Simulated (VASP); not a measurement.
Crystal: Sn2C.

```
Sn C
1.0
    -2.23346    2.23346    3.38629
     2.23346   -2.23346    3.38629
     2.23346    2.23346   -3.38629
Sn C
2 1
Direct
  0.25000 0.75000 0.50000
  0.75000 0.25000 0.50000
  0.00000 0.00000 0.00000
```

The cell was built by a generator and needn't be a form met in nature.

```yaml
Program: VASP 6.6.1
Task: relaxation of cell and atoms
Functional: PBE
Potentials_or_basis: VASP PAW PBE potentials, release 64 (Sn_d, C)
Cutoff: 520 eV
k_mesh: 7 × 7 × 7
Occupations: gaussian, width 0.15 eV
Spin: no spin polarisation
```

At the start: pressure -2.6 GPa; volume 22.52 Å³/atom.

Where does the relaxation end?

Over 5 steps the energy falls by 11.7 meV/atom and the volume is 21.41 Å³/atom (-4.9 %); space group I4/mmm (No. 139, to 0.05 Å).

Step by step:
```
step  energy change (eV)  largest force (eV/Å)  pressure (GPa)  volume (Å³)
   1              0.0000                0.0000           -2.61        67.57
   2             -0.0319                0.0000            0.26        64.03
   3             -0.0320                0.0000            0.31        64.07
   4             -0.0320                0.0000            0.09        64.14
   5             -0.0351                0.0000            0.06        64.24
```

Final structure:
```
Sn C
1.0
    -2.21318    2.21318    3.27861
     2.21318   -2.21318    3.27861
     2.21318    2.21318   -3.27861
Sn C
2 1
Direct
  0.25000 0.75000 0.50000
  0.75000 0.25000 0.50000
  0.00000 0.00000 0.00000
```

Caveat: the relaxation stopped at a loose force limit of 0.08 eV/Å, so its end isn't a converged minimum.

The PBE cell relaxation behind this (3 atoms in its input) took 53 s of wall time on one MPI rank of Intel Xeon Platinum 8488C (Sapphire Rapids). The command was `mpirun -np 1 vasp_std > vasp.out`. The host was shared, so the time is rough.
